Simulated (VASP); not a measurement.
Here is the system:

```xyz
4
Lattice="3.7775 0.0000 0.0000 0.0000 3.7775 0.0000 0.0000 0.0000 3.7775" Properties=species:S:1:pos:R:3 pbc="T T T"
Cu     0.0000     1.8887     1.8887
Cu     1.8887     0.0000     1.8887
Cu     1.8887     1.8887     0.0000
Au     0.0000     0.0000     0.0000
```

Method: PBE GGA, VASP's PBE PAW potentials (set 64) (plane waves; VASP). Numerical set-up: 480 eV cut-off, 8×8×8 Γ-centred mesh, first-order Methfessel-Paxton smearing of 0.10 eV, potentials Cu Au.

Stress in GPa, positive for a compressed cell; the cube axes lie along x, y and z, and the ions stay on their sites.

```tsv
strain	σxx	σyy	σzz
none	0.78	0.78	0.78
εyy = -0.5 %, εzz = -0.5 %	2.01	2.28	2.28
εxx = -2.0 %, εyy = -2.0 %, εzz = -2.0 %	10.91	10.91	10.91
εxx = +1.0 %, εyy = +1.0 %	-2.22	-2.22	-1.66
εyy = -1.0 %	2.02	2.60	2.02
```

Fit C11 and C12 to these rows, and predict the stress for εyy = -3.0 %, εzz = -3.0 %.

Least squares on Δσ_i = −C11 ε_i − C12 (ε_j + ε_k) over all components shown gives C11 = 203 GPa and C12 = 146 GPa, and so σxx, σyy, σzz = 9.54, 11.24, 11.24 GPa. The run gave 9.83, 11.50, 11.50 GPa; the difference holds the non-linear terms and numerical noise. The fitted C11 and C12 are effective values for compression, not the small-strain elastic constants: the -2.0 % hydrostatic row, where the crystal has stiffened, dominates the fit, and the rows at 1 % and below give clearly lower values of both.

Left out are shears, moved atoms, failed runs and, from the fit, strains over 2.5 %.

The compound is Cu3Au in the L1_2 structure.
